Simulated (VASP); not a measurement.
CsPbBr3 (cubic perovskite): the lattice constant a from VASP (plane waves, PAW) at several levels of theory. Static lattice.

```json
[
 {"level": "PBE", "lattice constant a (Å)": "6.011"},
 {"level": "RPBE", "lattice constant a (Å)": "6.143"},
 {"level": "AM05", "lattice constant a (Å)": "5.948"},
 {"level": "PBE-D3(BJ)", "lattice constant a (Å)": "5.932"},
 {"level": "optB88-vdW", "lattice constant a (Å)": "5.932"},
 {"level": "rev-vdW-DF2", "lattice constant a (Å)": "5.922"},
 {"level": "revTPSS", "lattice constant a (Å)": "5.978"},
 {"level": "r2SCAN+rVV10", "lattice constant a (Å)": "5.899"}
]
```

The cell of the PBE run:

```
CsPbBr3
1.0
    6.01139     0.00000     0.00000
    0.00000     6.01139     0.00000
    0.00000     0.00000     6.01139
Cs Pb Br
1 1 3
Direct
  0.00000   0.00000   0.00000
  0.50000   0.50000   0.50000
  0.50000   0.00000   0.50000
  0.00000   0.50000   0.50000
  0.50000   0.50000   0.00000
```

Only levels that ran to the end are used. Left out are those held back, those with too coarse a band path, GW runs whose mesh misses a band edge, hybrids' fits of cells that aren't cubic and levels without matching references; a question may draw on a part of the rest.

The compound is CsPbBr3 in the cubic perovskite structure, the ideal cubic form; the compound distorts at low or room temperature.
